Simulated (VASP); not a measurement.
Method: modified Becke-Johnson potential (mBJ), VASP's PBE PAW potentials (set 64) (plane waves; VASP).

A VASP calculation is set up with these files.

### POSCAR
```
GaP
1
    3.9235840668     0.0000000000     0.0000000000
    0.0000000000     3.9235840668     0.0000000000
    0.0000000000     0.0000000000     5.3304724888
Ga P
2 2
Direct
  0.0000000000   0.0000000000   0.0000000000
  0.5000000000   0.5000000000   0.5000000000
  0.5000000000   0.0000000000   0.2500000000
  0.0000000000   0.5000000000   0.7500000000
```

**KPOINTS**
```
Automatic mesh
0
Gamma
6 6 4
0 0 0
```

KPOINTS_OPT:
```
k-points along high-symmetry lines
15
Line-mode
Reciprocal
  0.000000   0.000000   0.000000 ! GAMMA
  0.500000   0.500000   0.000000 ! S

  0.000000   0.000000   0.000000 ! GAMMA
  0.000000   0.000000   0.500000 ! Z

  0.000000   0.000000   0.000000 ! GAMMA
  0.500000   0.000000   0.000000 ! X

  0.000000   0.000000   0.000000 ! GAMMA
  0.000000   0.500000   0.000000 ! Y

  0.000000   0.000000   0.000000 ! GAMMA
  0.500000   0.000000   0.500000 ! U

  0.000000   0.000000   0.000000 ! GAMMA
  0.000000   0.500000   0.500000 ! T

  0.500000   0.500000   0.000000 ! S
  0.500000   0.500000   0.500000 ! R

  0.000000   0.000000   0.500000 ! Z
  0.500000   0.500000   0.500000 ! R
```

**INCAR**
```
# general
SYSTEM  = GaP
PREC    = Accurate
ENCUT   = 400
LREAL   = .False.
LASPH   = .True.

# electronic loop
EDIFF   = 1E-6
NELM    = 200
ALGO    = Normal
LMAXMIX = 4
LMIXTAU = .True.

# smearing
ISMEAR  = 0
SIGMA   = 0.05

# functional
METAGGA = MBJ

# ions
ISIF    = 0

# output
LWAVE   = .False.
LCHARG  = .False.
LORBIT  = 11
```

POTCAR, in this order: Ga_d P (PBE.64 set). Program: vasp_std. Read from the step before: WAVECAR.

What VASP printed:

File OUTCAR:
```
 ion  position               nearest neighbor table
   1  0.000  0.000  0.000-   3 2.37   4 2.37   4 2.37   3 2.37
   2  0.500  0.500  0.500-   3 2.37   4 2.37   3 2.37   4 2.37
   3  0.500  0.000  0.250-   1 2.37   2 2.37   2 2.37   1 2.37
   4  0.000  0.500  0.750-   1 2.37   2 2.37   1 2.37   2 2.37
  LATTYP: Found a simple tetragonal cell.
 ALAT       =     3.9235840668
 C/A-ratio  =     1.3585722640
 Subroutine PRICEL returns following result:
  LATTYP: Found a body centered tetragonal cell.
 ALAT       =     3.9235840668
 C/A-ratio  =     1.3585722640
 Subroutine GETGRP returns: Found  8 space group operations
The static configuration has the point symmetry D_2d.
The dynamic configuration has the point symmetry D_2d.
 Subroutine INISYM returns: Found  8 space group operations
 Subroutine IBZKPT returns following result:
 Found     30 irreducible k-points:

 Following reciprocal coordinates:
            Coordinates               Weight
  0.000000  0.000000  0.000000      1.000000
  0.166667  0.000000  0.000000      4.000000
  0.333333  0.000000  0.000000      4.000000
  0.500000  0.000000  0.000000      2.000000
...
```

OSZICAR:
```
       N       E                     dE             d eps       ncg     rms          rms(c)
DAV:   1     0.260980096731E+03    0.26098E+03   -0.47733E+00  1734   0.312E+01    0.193E+00
DAV:   2     0.260830110937E+03   -0.14999E+00   -0.28976E+00  1494   0.140E+01    0.454E+00
DAV:   3     0.260975024297E+03    0.14491E+00   -0.14661E-01  1540   0.359E+00    0.408E+00
DAV:   4     0.262102246145E+03    0.11272E+01   -0.16180E-01  1802   0.438E+00    0.240E+00
DAV:   5     0.262606562936E+03    0.50432E+00   -0.12573E-01  1350   0.265E+00    0.147E+00
DAV:   6     0.262992569949E+03    0.38601E+00   -0.36286E-02  1344   0.121E+00    0.720E-01
DAV:   7     0.263184623474E+03    0.19205E+00   -0.69087E-03  1496   0.649E-01    0.295E-01
DAV:   8     0.263163101271E+03   -0.21522E-01   -0.52368E-03  1356   0.519E-01    0.170E-01
DAV:   9     0.263047663876E+03   -0.11544E+00   -0.33991E-03  1370   0.548E-01    0.495E-02
DAV:  10     0.263052535167E+03    0.48713E-02   -0.17151E-04  1572   0.940E-02    0.528E-02
DAV:  11     0.263056557531E+03    0.40224E-02   -0.17663E-05  1210   0.273E-02    0.500E-02
DAV:  12     0.263054815689E+03   -0.17418E-02   -0.37622E-05  1546   0.746E-02    0.676E-02
DAV:  13     0.263035044120E+03   -0.19772E-01   -0.30786E-04  1898   0.254E-01    0.231E-01
DAV:  14     0.263035393942E+03    0.34982E-03   -0.14515E-04  1518   0.111E-01    0.105E-01
DAV:  15     0.263038786779E+03    0.33928E-02   -0.45779E-05  1410   0.415E-02    0.381E-02
DAV:  16     0.263038339823E+03   -0.44696E-03   -0.52514E-06  1456   0.180E-02    0.257E-02
DAV:  17     0.263038118359E+03   -0.22146E-03   -0.15141E-06   960   0.136E-02    0.200E-02
DAV:  18     0.263037354848E+03   -0.76351E-03   -0.13032E-06   864   0.103E-02    0.108E-02
DAV:  19     0.263038043274E+03    0.68843E-03   -0.99164E-07   738   0.120E-02    0.779E-04
DAV:  20     0.263037767112E+03   -0.27616E-03   -0.40380E-07   714   0.591E-03    0.181E-03
DAV:  21     0.263037683111E+03   -0.84001E-04   -0.99167E-08   732   0.278E-03    0.222E-03
DAV:  22     0.263037609387E+03   -0.73724E-04   -0.37057E-08   702   0.167E-03    0.213E-03
DAV:  23     0.263037597425E+03   -0.11962E-04   -0.18831E-08   714   0.131E-03    0.205E-03
DAV:  24     0.263037143872E+03   -0.45355E-03   -0.18007E-08   714   0.136E-03    0.147E-03
DAV:  25     0.263037212445E+03    0.68574E-04   -0.26958E-08   714   0.177E-03    0.280E-03
DAV:  26     0.263037244037E+03    0.31592E-04   -0.62048E-09   690   0.732E-04    0.237E-03
DAV:  27     0.263037447262E+03    0.20322E-03   -0.80955E-09   714   0.714E-04    0.271E-04
DAV:  28     0.263037500759E+03    0.53498E-04   -0.42500E-09   690   0.491E-04    0.134E-04
DAV:  29     0.263037537847E+03    0.37087E-04   -0.13321E-09   714   0.339E-04    0.120E-04
DAV:  30     0.263037558154E+03    0.20307E-04   -0.58521E-10   702   0.223E-04    0.903E-05
DAV:  31     0.263037568048E+03    0.98945E-05   -0.37330E-10   696   0.168E-04    0.268E-05
DAV:  32     0.263037576859E+03    0.88109E-05   -0.14494E-10   696   0.881E-05    0.771E-05
DAV:  33     0.263037572153E+03   -0.47064E-05   -0.76203E-11   696   0.657E-05    0.347E-05
DAV:  34     0.263037573334E+03    0.11810E-05   -0.32929E-11   696   0.430E-05    0.143E-05
DAV:  35     0.263037570165E+03   -0.31688E-05   -0.16590E-11   684   0.316E-05    0.365E-06
DAV:  36     0.263037570995E+03    0.82997E-06   -0.91101E-12   696   0.223E-05
   1 F= 0.26303757E+03 E0= 0.26303757E+03  d E =-.103889E-10
       N       E                     dE             ncg
       N       E                     dE             ncg
       N       E                     dE             ncg
       N       E                     dE             ncg
```

### OUTCAR
```
------------------------ aborting loop because EDIFF is reached ----------------------------------------
  volume of cell :       82.06
      direct lattice vectors                 reciprocal lattice vectors
     3.923584067  0.000000000  0.000000000     0.254869013  0.000000000  0.000000000
     0.000000000  3.923584067  0.000000000     0.000000000  0.254869013  0.000000000
     0.000000000  0.000000000  5.330472489     0.000000000  0.000000000  0.187600631
  FREE ENERGIE OF THE ION-ELECTRON SYSTEM (eV)
  ---------------------------------------------------
  free  energy   TOTEN  =       263.0375709950 eV

  energy  without entropy=      263.0375709950  energy(sigma->0) =      263.03757100

     CMBJ =    1.0000

     CMBJA=   -0.0120

     CMBJB=    1.0230

     CMBJE=    0.5000

    CMBJ =    1.2178

 total charge

# of ion       s       p       d       tot
------------------------------------------
    1        0.740   0.697  10.019  11.456
    2        0.740   0.697  10.019  11.456
    3        0.992   1.573   0.000   2.565
    4        0.992   1.573   0.000   2.565
--------------------------------------------------
tot          3.464   4.539  20.039  28.041
```
(Selected blocks of OUTCAR.)

**OUTCAR**
```
 val. band max:        4.5267772005   @ k =   0.0000   0.0000   0.0000

 cond. band min:       6.6012795057   @ k =   0.0000   0.0000   0.2500


 Fermi energy:         4.7314254894

 k-point     1 :       0.0000    0.0000    0.0000
  band No.  band energies     occupation
      1     -10.3467      2.00000
      2     -10.2388      2.00000
      3     -10.2388      2.00000
      4     -10.2292      2.00000
      5     -10.1778      2.00000
      6     -10.1778      2.00000
      7     -10.1343      2.00000
      8     -10.1013      2.00000
      9     -10.0899      2.00000
     10     -10.0680      2.00000
     11      -7.7696      2.00000
     12      -4.8596      2.00000
     13      -1.7305      2.00000
     14       1.7145      2.00000
     15       1.7145      2.00000
     16       4.2990      2.00000
     17       4.2990      2.00000
     18       4.5268      2.00000
     19       6.6660      0.00000
     20       6.7891      0.00000
     21       7.2015      0.00000
     22       8.9543      0.00000

 k-point     2 :       0.1667    0.0000    0.0000
  band No.  band energies     occupation
      1     -10.3397      2.00000
      2     -10.2529      2.00000
      3     -10.2344      2.00000
      4     -10.2230      2.00000
      5     -10.1840      2.00000
      6     -10.1817      2.00000
      7     -10.1284      2.00000
      8     -10.1003      2.00000
      9     -10.0909      2.00000
     10     -10.0720      2.00000
     11      -7.5438      2.00000
     12      -4.8707      2.00000
     13      -1.6699      2.00000
     14       1.0947      2.00000
     15       1.8976      2.00000
     16       2.9077      2.00000
     17       3.9413      2.00000
     18       4.1762      2.00000
     19       6.9192      0.00000
     20       7.9379      0.00000
     21       8.2020      0.00000
     22       9.2040      0.00000

 k-point     3 :       0.3333    0.0000    0.0000
  band No.  band energies     occupation
      1     -10.3248      2.00000
...
```

mBJ is a potential without an energy functional, so only the levels count.

The compound is GaP in the zinc blende structure. This cell is a film held at an in-plane strain of +2 % and +2 %, computed as a bulk crystal without a surface. It holds two primitive cells, so the bands are folded: states from the primitive zone's edge at X appear at Γ, and a small gap at Γ here doesn't make GaP a direct-gap material. The band edges printed are those of the k-mesh; on the line from Γ to Z the conduction band goes lower, to 6.56 eV.
